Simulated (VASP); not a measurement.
VASP runs on Na$_{3}$Cd (space group Fm-3m) share one base input (LDA (Ceperley-Alder, Perdew-Zunger), plane waves, VASP's LDA PAW potentials (set 64)) and change the settings named in each case.

**INCAR**
```
ALGO  =  Normal
EDIFF  =  1E-6
ENCUT  =  300
ISIF  =  2
ISMEAR  =  -1
LASPH  =  .TRUE.
LCHARG  =  .FALSE.
LMAXMIX  =  4
LREAL  =  .FALSE.
LWAVE  =  .FALSE.
NELM  =  100
PREC  =  Accurate
SIGMA  =  0.1
SYSTEM  =  Na3Cd
```

POSCAR:
```
Na3Cd
1
    0.0000000000     3.8762400000     3.8762400000
    3.8762400000     0.0000000000     3.8762400000
    3.8762400000     3.8762400000     0.0000000000
Na Cd
3 1
Direct
  0.2500000000   0.2500000000   0.2500000000
  0.7500000000   0.7500000000   0.7500000000
  0.5000000000   0.5000000000   0.5000000000
  0.0000000000   0.0000000000   0.0000000000
```

**KPOINTS**
```
Automatic mesh
0
Gamma
10 10 10
0 0 0
```

POTCAR, in this order: Na_pv Cd (LDA.64 set). Program: vasp_std.

| change | E(σ→0) (eV/atom) | pressure (GPa) | −TS (eV) |
|---|---|---|---|
| base run | -1.4839 | -1.34 | -0.0572 |
| GGA = PS, POTCAR Na_pv Cd (PBE.64 set) | -1.3620 | [?] | [?] |
| GGA_COMPAT = .FALSE., LNONCOLLINEAR = .TRUE., LSORBIT = .TRUE., MAGMOM = 0.0 0.0 0.0 0.0 0.0 0.0 0.0 0.0 0.0 0.0 0.0 0.0, program vasp_ncl | -1.4918 | [?] | -0.0572 |
| KPOINTS 5×5×5 Γ-centred mesh | -1.4804 | -1.35 | -0.0695 |

**Question.** Some entries are withheld; supply them.

**Answer.** 
- GGA_COMPAT = .FALSE., LNONCOLLINEAR = .TRUE., LSORBIT = .TRUE., MAGMOM = 0.0 0.0 0.0 0.0 0.0 0.0 0.0 0.0 0.0 0.0 0.0 0.0, program vasp_ncl, pressure (GPa): -1.41
- GGA = PS, POTCAR Na_pv Cd (PBE.64 set), pressure (GPa): -0.17
- GGA = PS, POTCAR Na_pv Cd (PBE.64 set), −TS (eV): -0.0578

Energies of different potentials or functionals have different zeros.  At 300 eV the pressure can carry a Pulay error.

Left out are runs that ran out of time, are held back, or changed the cell or the kind of run, fixed moments of cells without a moment, rows past the twelfth, gaps on odd meshes, pressures of charged cells and columns that move by less than the noise.

The structure comes from a computed database's Na3Cd entry (Fm-3m); how it stands against other phases isn't given here. The cell was not relaxed at this level.
